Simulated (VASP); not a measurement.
Crystal: Ca2TiN2.

```
CELL_PARAMETERS angstrom
3.60332 0.00000 0.00000
0.00000 3.60332 0.00000
0.00000 0.00000 7.56959
ATOMIC_POSITIONS crystal
Ca 0.50000 0.50000 0.30948
Ca 0.50000 0.50000 0.69052
Ti 0.00000 0.00000 0.00000
N 0.00000 0.50000 0.00000
N 0.50000 0.00000 0.00000
```

The cell was built by a generator and needn't be a form met in nature.

* Program: VASP 6.6.1
* Task: relaxation of cell and atoms
* Functional: PBE
* Potentials or basis: VASP PAW PBE potentials, release 64 (Ca_sv, Ti_sv, N)
* Cutoff: 520 eV
* k mesh: 4 × 4 × 2
* Occupations: gaussian, width 0.15 eV
* Spin: no spin polarisation

At the start: pressure 16.8 GPa; volume 19.66 Å³/atom.

**Question.** How do energy, volume and symmetry change on relaxing?

**Answer.** Over 17 steps the energy falls by 970.2 meV/atom and the volume is 22.98 Å³/atom (+16.9 %); space group P4/mmm (No. 123, to 0.05 Å).

Step by step:
| step | energy change (eV) | largest force (eV/Å) | pressure (GPa) | volume (Å³) |
| --- | --- | --- | --- | --- |
| 1 | 0.0000 | 3.1174 | 16.78 | 98.28 |
| 2 | -1.3899 | 3.3692 | -10.04 | 129.15 |
| 3 | -1.8643 | 3.3345 | -5.77 | 116.98 |
| 4 | -3.2266 | 2.8629 | -4.97 | 111.46 |
| 5 | -2.0386 | 6.0217 | 13.27 | 94.07 |
| 6 | -3.8668 | 2.7333 | -4.40 | 106.50 |
| 7 | -4.5187 | 0.3485 | 1.06 | 100.36 |
| 8 | -4.5705 | 0.9450 | 0.67 | 100.87 |
| 9 | -4.6986 | 0.5598 | 1.88 | 102.68 |
| 10 | -4.7598 | 0.0649 | 4.42 | 105.86 |
| 11 | -4.8148 | 0.0028 | 2.58 | 109.15 |
| 12 | -4.8479 | 0.1253 | -0.04 | 114.38 |
| 13 | -4.8488 | 0.1338 | -0.04 | 114.59 |
| 14 | -4.8487 | 0.1465 | -0.24 | 115.01 |
| 15 | -4.8488 | 0.1491 | -0.22 | 114.83 |
| 16 | -4.8498 | 0.0900 | -0.16 | 114.85 |
| 17 | -4.8508 | 0.0452 | -0.11 | 114.89 |

Final structure:
```
Ca Ti N
1.0
     4.02758    0.00000    0.00000
     0.00000    4.02758    0.00000
     0.00000    0.00000    7.08268
Ca Ti N
2 1 2
Direct
  0.50000 0.50000 0.20577
  0.50000 0.50000 0.79423
  0.00000 0.00000 0.00000
  0.00000 0.50000 0.00000
  0.50000 0.00000 0.00000
```

Caveat: the k mesh is coarse (spacing up to 0.44 Å⁻¹), so the values aren't converged; the volume moved by over 15 % at a fixed basis, so the end points are rough; the relaxation stopped at a loose force limit of 0.08 eV/Å, so its end isn't a converged minimum.

Time and hardware: the PBE cell relaxation behind this (5 atoms in its input) took 8.3 min (wall time) on one MPI rank of Intel Xeon Platinum 8259CL (Skylake/Cascade Lake). Command: `mpirun -np 1 vasp_std > vasp.out`. The host was shared with other jobs.
